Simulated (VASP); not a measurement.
OSZICAR of a VASP run on HfS₂ (space group P-3m1):

File OSZICAR:
```
       N       E                     dE             d eps       ncg     rms          rms(c)
DAV:   1    -0.228489951741E+04   -0.22849E+04   -0.74612E+03  1040   0.634E+02
DAV:   2    -0.234959186978E+04   -0.64692E+02   -0.62845E+02  1127   0.172E+02
DAV:   3    -0.235188073955E+04   -0.22889E+01   -0.22840E+01  1148   0.333E+01
DAV:   4    -0.235190903524E+04   -0.28296E-01   -0.28289E-01  1146   0.394E+00
DAV:   5    -0.293665718548E+02    0.23225E+04   -0.69828E+00   966   0.215E+01    0.479E+01
DAV:   6    -0.269742995321E+02    0.23923E+01   -0.50297E+00   861   0.125E+01    0.327E+01
DAV:   7    -0.269544114946E+02    0.19888E-01   -0.19313E+00  1008   0.743E+00    0.268E+01
DAV:   8    -0.269544620024E+02   -0.50508E-04   -0.12227E-01  1120   0.216E+00    0.168E+01
DAV:   9    -0.269388807345E+02    0.15581E-01   -0.50290E-02  1134   0.117E+00    0.965E+00
DAV:  10    -0.269380398562E+02    0.84088E-03   -0.10506E-02  1155   0.549E-01    0.543E+00
DAV:  11    -0.269371147503E+02    0.92511E-03   -0.64977E-04  1106   0.199E-01    0.322E+00
DAV:  12    -0.269368228496E+02    0.29190E-03   -0.53501E-04  1127   0.152E-01    0.198E+00
DAV:  13    -0.269367686111E+02    0.54239E-04   -0.10899E-04  1106   0.696E-02    0.120E+00
DAV:  14    -0.269367510941E+02    0.17517E-04   -0.26551E-05  1127   0.364E-02    0.709E-01
DAV:  15    -0.269367506048E+02    0.48932E-06   -0.13807E-05  1106   0.251E-02    0.414E-01
DAV:  16    -0.269367534503E+02   -0.28455E-05   -0.41030E-06  1113   0.147E-02    0.244E-01
DAV:  17    -0.269367557552E+02   -0.23049E-05   -0.12706E-06   903   0.859E-03    0.146E-01
DAV:  18    -0.269367571297E+02   -0.13745E-05   -0.65849E-07   819   0.641E-03    0.871E-02
DAV:  19    -0.269367579574E+02   -0.82774E-06   -0.26873E-07   749   0.393E-03
   1 F= -.26936758E+02 E0= -.26936758E+02  d E =-.502733E-51
```

Task: Which electronic solver shows in the log?

Result: It is blocked Davidson (ALGO = Normal, or the opening steps of other solvers). The INCAR had ALGO = Normal.

Task: Can the final energy be trusted as converged?

Result: Only as far as the electronic loop goes: it met EDIFF = 1E-6 at step 19, within NELM = 100. That says nothing about the basis, and ENCUT = 210 eV is low, so the energy shouldn't be taken as converged with cutoff (HSE06 screened hybrid, plane waves, VASP's PBE PAW potentials (set 64)).

The structure comes from a computed database's HfS2 entry; how it stands against other phases isn't given here. The cell was not relaxed at this level. The run is one of a series of settings (ENCUT = 210 eV here, 300 eV in the base run), some of them coarse on purpose.
